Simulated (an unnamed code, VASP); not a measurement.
## BeAlS3 in VASP and in the unnamed code

```xyz
5
Lattice="4.2428 0.0000 0.0000 0.0000 4.2428 0.0000 0.0000 0.0000 4.2622" Properties=species:S:1:pos:R:3 pbc="T T T"
Be    0.0000    0.0000    0.0000
Al    2.1214    2.1214    2.0544
S     2.1214    2.1214    0.0682
S     2.1214    0.0000    2.1950
S     0.0000    2.1214    2.1950
```

Change from the starting cell: species swapped into the BaTiO3 type (P4mm, No. 99).

Alike in both runs: task relaxation of cell and atoms; functional PBE; k mesh 4 × 4 × 4; occupations gaussian, width 0.1 eV; no spin polarisation.

|  | VASP | unnamed code |
| --- | --- | --- |
| version | VASP 6.6.1 | unnamed code |
| potentials or method | VASP PAW PBE potentials, release 64 (Be, Al, S) | scalar-relativistic, plane waves, PAW |
| plane-wave cutoff (eV) | 600 | 420 |
| valence electrons in the cell | 23 | 23 |

```tsv
	VASP	unnamed code	unnamed code less VASP
gap on the k mesh at the Fermi level, each at its own relaxed structure (eV)	none	none	-
relaxed volume (Å³/atom)	23.78	24.27	+0.488
relaxed cell length with the largest relative difference (Å)	6.401	6.518	+0.1167
energy change over the relaxation (meV/atom)	-1023	-1028	-5.6
```

A gap of «none» marks a metal or a gap that the smearing closes.

Caveats: the k mesh is coarse (spacing up to 0.37 Å⁻¹), so the values aren't converged; the volume moved by over 15 % (VASP).

Time and hardware:

- unnamed code: 114 s of wall time on 1 thread of an Intel Xeon Platinum 8259CL (Skylake/Cascade Lake), started by `dft run input.yaml --threads 1 --pin off --max-ram 2560MiB --backend cpu --events-out ev --progress --plain --runs-dir out`.

Each run was timed once on a shared host, so it is rough. The unnamed code's time covers its whole relaxation, of 25 steps. The unnamed code was a development build.
